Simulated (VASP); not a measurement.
MgSe (rock salt), at 1.04 of the tabulated volume:

```xyz
2
Lattice="0.0000 2.7659 2.7659 2.7659 0.0000 2.7659 2.7659 2.7659 0.0000" Properties=species:S:1:pos:R:3 pbc="T T T"
Mg     0.0000     0.0000     0.0000
Se     2.7659     2.7659     2.7659
```

The lowest empty band near X, direction along the valley's axis, from mBJ (TB09) with spin-orbit coupling in VASP (PAW); its two spin partners are averaged. The gap over the points computed is 2.58 eV, and the next band on that side lies 2.05 eV away at the edge.

Run with 400 eV cut-off, 9×9×9 Γ-centred mesh, Gaussian smearing of 0.050 eV, potentials Mg Se.

```
distance from the edge in k (1/Å)  distance in energy (meV)
---------------------------------  ------------------------
0.025                                                   4.8
0.035                                                   9.3
0.050                                                  18.9
0.070                                                  37.0
```

**Question.** Fit E(1 + αE) = ħ²k²/2m* (ħ²/2m0 = 3.810 eV Å²) and predict the row at 0.095 1/Å.

**Answer.** The rows don't resolve α, so a parabola serves: the electron mass is m* = 0.504 m0, and so 68.2 meV. The run gave 68.0 meV, -0.2 meV from the fit.

Left out are points under 3 meV from the edge, since the levels carry 0.1 meV, and points farther than half the way to the next band.

The compound is MgSe in the rock salt structure. The cell was not relaxed at this level.
